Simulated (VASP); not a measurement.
OSZICAR of a VASP run on SiS₂ (space group I-42d):

### OSZICAR
```
       N       E                     dE             d eps       ncg     rms          rms(c)
DAV:   1     0.119177550757E+03    0.11918E+03   -0.99518E+03  1200   0.867E+02
DAV:   2    -0.262889441127E+02   -0.14547E+03   -0.13934E+03  1724   0.189E+02
DAV:   3    -0.351582529402E+02   -0.88693E+01   -0.88126E+01  1448   0.541E+01
DAV:   4    -0.353538592916E+02   -0.19561E+00   -0.19515E+00  1588   0.902E+00
DAV:   5    -0.353579278826E+02   -0.40686E-02   -0.40671E-02  1440   0.125E+00    0.183E+01
DAV:   6    -0.345691218018E+02    0.78881E+00   -0.12825E+00  1396   0.529E+00    0.114E+01
DAV:   7    -0.344122557287E+02    0.15687E+00   -0.72805E-01  1368   0.416E+00    0.238E+00
DAV:   8    -0.344009020124E+02    0.11354E-01   -0.91965E-02  1412   0.166E+00    0.792E-01
DAV:   9    -0.344006593492E+02    0.24266E-03   -0.31080E-03  1452   0.359E-01    0.345E-01
DAV:  10    -0.344005689075E+02    0.90442E-04   -0.80182E-04  1408   0.158E-01    0.231E-01
DAV:  11    -0.344005652099E+02    0.36977E-05   -0.96977E-05  1408   0.653E-02    0.408E-02
DAV:  12    -0.344005644800E+02    0.72990E-06   -0.67696E-06  1428   0.160E-02
   1 F= -.34400564E+02 E0= -.34400564E+02  d E =-.189750E-14
```

Question: Which electronic solver shows in the log?

Answer: It is blocked Davidson (ALGO = Normal, or the opening steps of other solvers). The INCAR had ALGO = Normal.

Question: Can the final energy be trusted as converged?

Answer: Self-consistency was reached. It stopped with EDIFF = 1E-6, NELM = 100 (LDA (Ceperley-Alder, Perdew-Zunger), plane waves, VASP's LDA PAW potentials (set 64)).

The structure comes from a computed database's SiS2 entry; how it stands against other phases isn't given here. The cell was not relaxed at this level. The run is one of a series of settings (KPOINTS 6×6×6 Γ-centred mesh against the base run), some of them coarse on purpose.
